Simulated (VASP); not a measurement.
# LuCrF6 (P1) in VASP: single point with r2SCAN

Aim: the single point of LuCrF6 with r2SCAN.

All numbers are computed with VASP 6.6.1; they aren't measurements. Logs are shortened: lines on timing, memory, paths and dates and some standing lists are left out, and cuts for length are marked.

## 1. Starting point

The typed cell holds 8 atoms: a = 4.592 Å, b = 4.554 Å, c = 4.628 Å, α = 98.31°, β = 98.83°, γ = 96.61°.

The cell was built by a generator and needn't be a form met in nature.

## 2. Single point, r2SCAN

POSCAR reads:

```
LuCrF6
1.0
    3.4270770000      2.0498080000      2.2669300000
   -3.4019130000      2.0171830000      2.2570980000
   -0.0156720000     -4.0469590000      2.2440440000
Lu F Cr
1 6 1
Direct
    0.4989540000      0.5063650000      0.4964120000
    0.2597370000      0.8706100000      0.2545630000
    0.2684860000      0.2728680000      0.8878870000
    0.8981620000      0.2703160000      0.2736210000
    0.7610490000      0.1148190000      0.7348630000
    0.1179810000      0.7557180000      0.7524110000
    0.7470060000      0.7192520000      0.1205070000
    0.9987700000      0.0000240000      0.0235820000
```

INCAR.step1 reads:

```
SYSTEM = LuCrF6
ALGO = Normal ; EDIFF = 1E-4
ENCUT = 520 ; GGA = PE
ISMEAR = -1 ; LASPH = .True.
LCHARG = .False. ; LREAL = .False.
LWAVE = .True. ; NBANDS = 50
NELM = 100 ; PREC = Accurate
SIGMA = 0.1
```

INCAR.step2 reads:

```
SYSTEM = LuCrF6
ALGO = Normal ; EDIFF = 1E-7
ENCUT = 520 ; ISIF = 2
ISMEAR = -1 ; ISTART = 1
LASPH = .True. ; LCHARG = .False.
LMIXTAU = .True. ; LREAL = .False.
LWAVE = .False. ; METAGGA = R2SCAN
NBANDS = 50 ; NELM = 100
PREC = Accurate ; SIGMA = 0.1
```

KPOINTS reads:

```
Automatic mesh
0
Gamma
  4 4 4
  0 0.5 0.5
```

Potentials or basis: VASP PAW PBE potentials, release 64 (Lu, F, Cr_pv).

Launch:

```
> cat potpaw_PBE.64/Lu/POTCAR potpaw_PBE.64/F/POTCAR potpaw_PBE.64/Cr_pv/POTCAR > POTCAR
> cp INCAR.step1 INCAR
> mpirun -np 1 vasp_std > vasp.out
> cp INCAR.step2 INCAR
> mpirun -np 1 vasp_std > vasp.out
```

OUTCAR:

```text
SYSTEM = LuCrF6
   EDIFF = 1E-7
   ENCUT = 520
   ISIF = 2
   ISMEAR = -1
   ISTART = 1
   LASPH = .True.
   LREAL = .False.
   METAGGA = R2SCAN
   NELM = 100
   PREC = Accurate

 ion  position               nearest neighbor table
   1  0.499  0.506  0.496-   2 2.41   7 2.47   4 2.51   3 2.53   6 2.54   5 2.55   4 2.82   3 2.85
                             8 3.34   8 3.43
   2  0.260  0.871  0.255-   8 1.70   1 2.41
   3  0.268  0.273  0.888-   8 1.89   1 2.53   1 2.85
   4  0.898  0.270  0.274-   8 1.72   1 2.51   1 2.82
   5  0.761  0.115  0.735-   8 1.77   1 2.55
   6  0.118  0.756  0.752-   8 1.75   1 2.54
   7  0.747  0.719  0.121-   8 1.78   1 2.47
   8  0.999  0.000  0.024-   2 1.70   4 1.72   6 1.75   5 1.77   7 1.78   3 1.89   1 3.34   1 3.43

  LATTYP: Found a triclinic cell.
 ALAT       =     4.6275108031
 B/A-ratio  =     1.5130567356
 C/A-ratio  =     2.5826161726
 COS(alpha) =     0.0002224236
 COS(beta)  =     0.6013763958
 COS(gamma) =     0.7615948981

  Lattice vectors:

 A1 = (   0.0156720000,   4.0469590000,  -2.2440440000)
 A2 = (   3.4427490000,   6.0967670000,   0.0228860000)
 A3 = (  -3.4208970000,   1.9771190000, -11.2790460000)

Analysis of symmetry for initial positions (statically):
=====================================================================
 Subroutine PRICEL returns:
 Original cell was already a primitive cell.

 Routine SETGRP: Setting up the symmetry group for a
 triclinic supercell.

 Subroutine GETGRP returns: Found  1 space group operations
 (whereof  1 operations were pure point group operations)
 out of a pool of  2 trial point group operations.

The static configuration has the point symmetry C_1 .

Analysis of symmetry for dynamics (positions and initial velocities):
=====================================================================
 Subroutine PRICEL returns:
 Original cell was already a primitive cell.

 Routine SETGRP: Setting up the symmetry group for a
 triclinic supercell.

 Subroutine GETGRP returns: Found  1 space group operations
 (whereof  1 operations were pure point group operations)
 out of a pool of  2 trial point group operations.

The dynamic configuration has the point symmetry C_1 .

 Subroutine INISYM returns: Found  1 space group operations
 (whereof  1 operations are pure point group operations),
 and found     1 'primitive' translations

----------------------------------------------------------------------------------------

                                     Primitive cell

  volume of cell :      93.6746

  direct lattice vectors                    reciprocal lattice vectors
     3.427077000  2.049808000  2.266930000     0.145834919  0.081117695  0.147307946
    -3.401913000  2.017183000  2.257098000    -0.147041240  0.082477399  0.147714671
    -0.015672000 -4.046959000  2.244044000     0.000574381 -0.164902163  0.148239834

  length of vectors
     4.591899523  4.553738101  4.627510803     0.222592756  0.224150109  0.221738814

  position of ions in fractional coordinates (direct lattice)
     0.498954000  0.506365000  0.496412000
     0.259737000  0.870610000  0.254563000
     0.268486000  0.272868000  0.887887000
     0.898162000  0.270316000  0.273621000
     0.761049000  0.114819000  0.734863000
     0.117981000  0.755718000  0.752411000
     0.747006000  0.719252000  0.120507000
     0.998770000  0.000024000  0.023582000

  ion indices of the primitive-cell ions
   primitive index   ion index
                 1           1
                 2           2
                 3           3
                 4           4
                 5           5
                 6           6
                 7           7
                 8           8

----------------------------------------------------------------------------------------

 KPOINTS: Automatic mesh

Automatic generation of k-mesh.
 Grid dimensions read from file:
 generate k-points for:    4    4    4

 Generating k-lattice:

  Cartesian coordinates                     Fractional coordinates (reciprocal lattice)
     0.036458730  0.020279424  0.036826987     0.250000000  0.000000000 -0.000000000
    -0.036760310  0.020619350  0.036928668    -0.000000000  0.250000000  0.000000000
     0.000143595 -0.041225541  0.037059958     0.000000000  0.000000000  0.250000000

  Length of vectors
     0.055648189  0.056037527  0.055434703

  Shift w.r.t. Gamma in fractional coordinates (k-lattice)
     0.000000000  0.500000000  0.500000000

 Subroutine IBZKPT returns following result:
 ===========================================

 Found     32 irreducible k-points:

 Following reciprocal coordinates:
            Coordinates               Weight
  0.000000  0.125000  0.125000      2.000000
  0.250000  0.125000  0.125000      2.000000
  0.500000  0.125000  0.125000      2.000000
 -0.250000  0.125000  0.125000      2.000000
  0.000000  0.375000  0.125000      2.000000
  0.250000  0.375000  0.125000      2.000000
[... 16 lines left out ...]
  0.500000  0.375000  0.375000      2.000000
 -0.250000  0.375000  0.375000      2.000000
 [... further k-points ...]
   k-points           NKPTS =     32   k-points in BZ     NKDIM =     32   number of bands    NBANDS=     50
   number of dos      NEDOS =    301   number of ions     NIONS =      8
   total plane-waves  NPLWV =  46656
   dimension x,y,z NGX =    36 NGY =   36 NGZ =   36
   dimension x,y,z NGXF=    72 NGYF=   72 NGZF=   72
   ions per type =               1   6   1
   NGX,Y,Z   is equivalent  to a cutoff of  13.03, 13.14, 12.93 a.u.
   NGXF,Y,Z  is equivalent  to a cutoff of  26.07, 26.29, 25.87 a.u.
 SYSTEM =  LuCrF6
   PREC   = accura    normal or accurate (medium, high low for compatibility)
   ISTART =      1    job   : 0-new  1-cont  2-samecut
   ICHARG =      0    charge: 1-file 2-atom 10-const
   ISPIN  =      1    spin polarized calculation?
   LNONCOLLINEAR =      F non collinear calculations
   LSORBIT =      F    spin-orbit coupling
   LASPH  =      T    aspherical Exc in radial PAW
   ENCUT  =  520.0 eV  38.22 Ry    6.18 a.u.   8.54  8.47  8.60*2*pi/ulx,y,z
   NELM   =    100;   NELMIN=  2; NELMDL=  0     # of ELM steps
   EDIFF  = 0.1E-06   stopping-criterion for ELM
   LREAL  =      F    real-space projection
   EDIFFG = 0.1E-05   stopping-criterion for IOM
   NSW    =      0    number of steps for IOM
   IBRION =     -1    ionic relax: 0-MD 1-quasi-New 2-CG
   NFREE  =      0    steps in history (QN), initial steepest desc. (CG)
   ISIF   =      2    stress and relaxation
   ISYM   =      2    0-nonsym 1-usesym 2-fastsym
   POTIM  = 0.5000    time-step for ionic-motion
   TEBEG  =    0.0;   TEEND  =   0.0 temperature during run
   PSTRESS=    0.0 pullay stress
   NELECT =      79.0000    total number of electrons
   NUPDOWN=      -1.0000    fix difference up-down
   EMIN   =  10.00;   EMAX   =-10.00  energy-range for DOS
   EFERMI =   0.00;   METHOD = LEGACY
   ISMEAR =    -1;   SIGMA  =   0.10  broadening in eV -4-tet -1-fermi 0-gaus
   EFERMI_NEDOS =   21; number of points for ismear=-14 and -15
   IALGO  =     38    algorithm
   IMIX   =      4    mixing-type and parameters
     AMIX     =   0.40;   BMIX     =  1.00
     AMIX_MAG =   1.60;   BMIX_MAG =  1.00
  volume/ion in A,a.u.               =      11.71        79.02
  Fermi-wavevector in a.u.,A,eV,Ry     =   1.546714  2.922865 32.549527  2.392323
  Thomas-Fermi vector in A             =   2.651910
   LORBIT       =      0    0 simple, 1 ext, 2 COOP (PROOUT), +10 PAW based schemes
   METAGGA = R2SCAN    functional components
   LHFCALC =     F    Hartree Fock is set to
   AEXX    =    0.0000 exact exchange contribution
   IVDW    =     0    specifies the selected vdW correction
   LEPSILON=     F    determine dielectric tensor
   LRPA    =     F    only Hartree local field effects (RPA)
 non-spin polarized calculation
  energy-cutoff  :      520.00
  volume of cell :       93.67
 maximum number of plane-waves:      2539
 NGX is ok and might be reduce to    36
   NGX = 17   NGY = 17   NGZ = 17

 number of electron      79.0000017 magnetization

 Free energy of the ion-electron system (eV)
  ---------------------------------------------------
  ext. energy  EPLUGINS =         0.00000000
  ---------------------------------------------------
  free energy    TOTEN  =       -94.16625296 eV

  energy without entropy =      -93.90537355  energy(sigma->0) =      -94.03581325

 E-fermi :   4.4181     XC(G=0): -11.3543

 val. band max:        4.4177762257   @ k =   0.0000  -0.1250   0.3750
 cond. band min:       4.4218556637   @ k =  -0.2500  -0.1250   0.3750
 fundamental gap:      0.0040794380
 Fermi energy:         4.4180985438

 k-point     1 :       0.0000    0.1250    0.1250
  band No.  band energies     occupation
      1     -56.9726      2.00000
      2     -42.0518      2.00000
      3     -41.8242      2.00000
      4     -41.2273      2.00000
      5     -26.9953      2.00000
      6     -26.8305      2.00000
[... 42 lines left out ...]
     49       8.4758      0.00000
     50       8.7970      0.00000

 k-point     2 :       0.2500    0.1250    0.1250
  band No.  band energies     occupation
      1     -56.9726      2.00000
      2     -42.0519      2.00000
      3     -41.8242      2.00000
      4     -41.2274      2.00000
      5     -26.9971      2.00000
      6     -26.8418      2.00000
[... 42 lines left out ...]
     49       8.2945      0.00000
     50       8.6895      0.00000

 k-point     3 :       0.5000    0.1250    0.1250
  band No.  band energies     occupation
      1     -56.9725      2.00000
      2     -42.0520      2.00000
      3     -41.8241      2.00000
      4     -41.2276      2.00000
      5     -26.9967      2.00000
      6     -26.8567      2.00000
[... 1102 lines left out ...]
     49       7.9627      0.00000
     50       9.6088      0.00000

 k-point    24 :      -0.2500    0.3750    0.3750
  band No.  band energies     occupation
      1     -56.9724      2.00000
      2     -42.0520      2.00000
      3     -41.8246      2.00000
      4     -41.2276      2.00000
      5     -26.9963      2.00000
      6     -26.8544      2.00000
[... 42 lines left out ...]
     49       8.3887      0.00000
     50       9.9284      0.00000

 [... further k-points ...]

------------------------ aborting loop because EDIFF is reached ----------------------------------------

  FORCE on cell =-STRESS in cart. coord.  units (eV):
  Direction    XX          YY          ZZ          XY          YZ          ZX
  --------------------------------------------------------------------------------------
  -------------------------------------------------------------------------------------
  Total        9.1858304      1.3954239      6.5217307     -0.9030934     -2.5188221     -0.2369391
  in kB      157.1111728     23.8668331    111.5453593    -15.4461886    -43.0810365     -4.0525227
  external PRESSURE =      97.5077884 kB  Pullay stress =       0.0000000 kB

 VOLUME and BASIS-vectors are now :
 -----------------------------------------------------------------------------
  energy-cutoff  :      520.00
  volume of cell :       93.67
      direct lattice vectors                 reciprocal lattice vectors
     3.427077000  2.049808000  2.266930000     0.145834919  0.081117695  0.147307946
    -3.401913000  2.017183000  2.257098000    -0.147041240  0.082477399  0.147714671
    -0.015672000 -4.046959000  2.244044000     0.000574381 -0.164902163  0.148239834

 POSITION                                       TOTAL-FORCE (eV/Angst)
 -----------------------------------------------------------------------------------
     -0.02044      0.03523      3.38798        -0.169038     -0.096408      0.045612
     -2.07559      1.25838      3.12511         4.673392     -2.717112      3.836286
     -0.02207     -2.49247      3.21699         0.185530      1.315498      2.046080
      2.15419      1.27900      3.26022        -3.372051     -2.155386      2.828101
      2.20605     -1.18235      3.63347        -2.971480      1.216336     -2.833846
     -2.17835     -1.27872      3.66163         3.004199      2.055720     -3.204162
      0.11133      2.49439      3.58726        -0.557219     -2.752021     -2.147950
      3.42241      1.95190      2.31711        -0.793332      3.133373     -0.570121
 -----------------------------------------------------------------------------------
    total drift:                               -0.019424     -0.020967      0.024922

  FREE ENERGIE OF THE ION-ELECTRON SYSTEM (eV)
  ---------------------------------------------------
  free  energy   TOTEN  =       -94.1662529584 eV

  energy  without entropy=      -93.9053735460  energy(sigma->0) =      -94.03581325
```

Run time: 10 min. Hardware: 1 thread of Intel Xeon 6975P-C (Granite Rapids), shared host; peak memory 0.31 GiB.

Results:

```
Free energy            : -94.1663 eV
Pressure               : 9.8 GPa
Largest force          : 6.629 eV/Å
Band gap on the k mesh : none (metal or under the smearing width)
```

Forces in eV/Å, atoms in the order of the input:
```
Lu  -0.169 -0.096  0.046
F    4.673 -2.717  3.836
F    0.186  1.315  2.046
F   -3.372 -2.155  2.828
F   -2.971  1.216 -2.834
F    3.004  2.056 -3.204
F   -0.557 -2.752 -2.148
Cr  -0.793  3.133 -0.570
```

Caveat: the PAW data sets were made with another functional, which shifts forces and pressure a little; an odd number of electrons without spin polarisation forces a metal; a magnetic or distorted state may lie lower; the run has no spin polarisation; semilocal functionals often make such compounds metallic where correlation or magnetic order opens a gap, which also shifts bond lengths. The run has no spin-orbit coupling, so splittings on Lu are missing.
